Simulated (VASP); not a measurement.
OSZICAR of a VASP run on Mg$_{3}$Sb$_{2}$ (a-la2o3):

### OSZICAR
```
       N       E                     dE             d eps       ncg     rms          rms(c)
DAV:   1     0.522634815248E+02    0.52263E+02   -0.51621E+03   408   0.980E+02
DAV:   2    -0.131135448530E+02   -0.65377E+02   -0.61124E+02   504   0.145E+02
DAV:   3    -0.176761902515E+02   -0.45626E+01   -0.43010E+01   536   0.403E+01
DAV:   4    -0.177616009831E+02   -0.85411E-01   -0.85276E-01   484   0.587E+00
DAV:   5    -0.177629138227E+02   -0.13128E-02   -0.13125E-02   504   0.888E-01    0.470E+00
DAV:   6    -0.171951842637E+02    0.56773E+00   -0.77118E-01   436   0.406E+00    0.282E+00
DAV:   7    -0.170687079018E+02    0.12648E+00   -0.47948E-01   496   0.326E+00    0.104E+00
DAV:   8    -0.170634620041E+02    0.52459E-02   -0.23620E-02   464   0.960E-01    0.506E-02
DAV:   9    -0.170633840324E+02    0.77972E-04   -0.78768E-04   484   0.204E-01    0.327E-02
DAV:  10    -0.170633883942E+02   -0.43618E-05   -0.53582E-05   488   0.504E-02    0.118E-02
DAV:  11    -0.170633904041E+02   -0.20098E-05   -0.83626E-06   460   0.167E-02    0.446E-03
DAV:  12    -0.170633899115E+02    0.49260E-06   -0.24968E-06   388   0.849E-03
   1 F= -.13170812E+02 E0= -.13170752E+02  d E =-.131708E+02
       N       E                     dE             d eps       ncg     rms          rms(c)
DAV:   1    -0.171316888916E+02   -0.68298E-01   -0.65134E+00   456   0.137E+01    0.239E+00
DAV:   2    -0.168548317175E+02    0.27686E+00   -0.45012E-01   452   0.388E+00    0.136E+00
DAV:   3    -0.167824223661E+02    0.72409E-01   -0.25572E-01   452   0.238E+00    0.406E-01
DAV:   4    -0.167804122446E+02    0.20101E-02   -0.60076E-03   464   0.571E-01    0.392E-01
DAV:   5    -0.167785158651E+02    0.18964E-02   -0.94162E-04   480   0.198E-01    0.393E-02
DAV:   6    -0.167784452954E+02    0.70570E-04   -0.25714E-04   444   0.844E-02    0.272E-02
DAV:   7    -0.167784455059E+02   -0.21053E-06   -0.64299E-06   492   0.196E-02
   2 F= -.13310624E+02 E0= -.13310288E+02  d E =-.139812E+00
       N       E                     dE             d eps       ncg     rms          rms(c)
DAV:   1    -0.169476715596E+02   -0.16923E+00   -0.48899E-01   452   0.364E+00    0.657E-01
DAV:   2    -0.169252044939E+02    0.22467E-01   -0.38852E-02   428   0.113E+00    0.376E-01
DAV:   3    -0.169198570939E+02    0.53474E-02   -0.18834E-02   440   0.646E-01    0.941E-02
DAV:   4    -0.169196658585E+02    0.19124E-03   -0.45419E-04   464   0.156E-01    0.910E-02
DAV:   5    -0.169195181428E+02    0.14772E-03   -0.71436E-05   468   0.536E-02    0.107E-02
DAV:   6    -0.169195120911E+02    0.60516E-05   -0.24845E-05   428   0.257E-02    0.392E-03
DAV:   7    -0.169195121157E+02   -0.24521E-07   -0.62217E-07   248   0.619E-03
   3 F= -.13337758E+02 E0= -.13337416E+02  d E =-.166946E+00
       N       E                     dE             d eps       ncg     rms          rms(c)
DAV:   1    -0.169188412113E+02    0.67088E-03   -0.64270E-02   416   0.169E+00    0.567E-02
DAV:   2    -0.169189604873E+02   -0.11928E-03   -0.28507E-03   456   0.352E-01    0.264E-02
DAV:   3    -0.169189197628E+02    0.40725E-04   -0.11188E-04   472   0.696E-02    0.112E-02
DAV:   4    -0.169189163591E+02    0.34037E-05   -0.16791E-05   476   0.256E-02    0.508E-03
DAV:   5    -0.169189158848E+02    0.47435E-06   -0.70957E-07   252   0.597E-03
   4 F= -.13341504E+02 E0= -.13341149E+02  d E =-.374652E-02
       N       E                     dE             d eps       ncg     rms          rms(c)
DAV:   1    -0.169127892798E+02    0.61271E-02   -0.26392E-01   416   0.342E+00    0.112E-01
DAV:   2    -0.169132949896E+02   -0.50571E-03   -0.11616E-02   460   0.712E-01    0.525E-02
DAV:   3    -0.169131308228E+02    0.16417E-03   -0.45638E-04   472   0.141E-01    0.217E-02
DAV:   4    -0.169131182349E+02    0.12588E-04   -0.67066E-05   472   0.513E-02    0.110E-02
DAV:   5    -0.169131164291E+02    0.18058E-05   -0.29422E-06   432   0.117E-02    0.632E-03
DAV:   6    -0.169131161609E+02    0.26827E-06   -0.65556E-07   232   0.555E-03
   5 F= -.13344511E+02 E0= -.13344165E+02  d E =-.675341E-02
       N       E                     dE             d eps       ncg     rms          rms(c)
DAV:   1    -0.169133788817E+02   -0.26245E-03   -0.23452E-04   412   0.102E-01    0.352E-03
DAV:   2    -0.169133793453E+02   -0.46364E-06   -0.10036E-05   452   0.210E-02    0.159E-03
DAV:   3    -0.169133792010E+02    0.14434E-06   -0.33259E-07   208   0.398E-03
   6 F= -.13344511E+02 E0= -.13344164E+02  d E =-.675320E-02
       N       E                     dE             d eps       ncg     rms          rms(c)
DAV:   1    -0.169150332745E+02   -0.16539E-02   -0.35601E-04   424   0.137E-01    0.923E-03
DAV:   2    -0.169150301984E+02    0.30761E-05   -0.10127E-05   500   0.220E-02    0.568E-03
DAV:   3    -0.169150290964E+02    0.11019E-05   -0.31342E-06   388   0.889E-03    0.125E-03
DAV:   4    -0.169150290582E+02    0.38204E-07   -0.12946E-07   220   0.267E-03
   7 F= -.13344591E+02 E0= -.13344243E+02  d E =-.799328E-04
```

Question: Which electronic solver shows in the log?

Answer: It is blocked Davidson (ALGO = Normal, or the opening steps of other solvers). The INCAR had ALGO = Normal.

Question: Can the final energy be trusted as converged?

Answer: The calculation finished and met its thresholds. It stopped with EDIFF = 1E-6, NELM = 100, NSW = 40 and EDIFFG = -0.02 after 7 ionic steps (LDA (Ceperley-Alder, Perdew-Zunger), plane waves, VASP's LDA PAW potentials (set 64)). Energy and stress use the plane-wave basis of the starting cell.

The compound is Mg3Sb2 in the a-la2o3 structure. This run relaxes it under an external pressure of 5 GPa. Symmetry was kept, so distortions that lower it aren't found. The k-mesh is coarse (spacing up to 0.30 per Å, 2π included), so the numbers may not be converged in it.
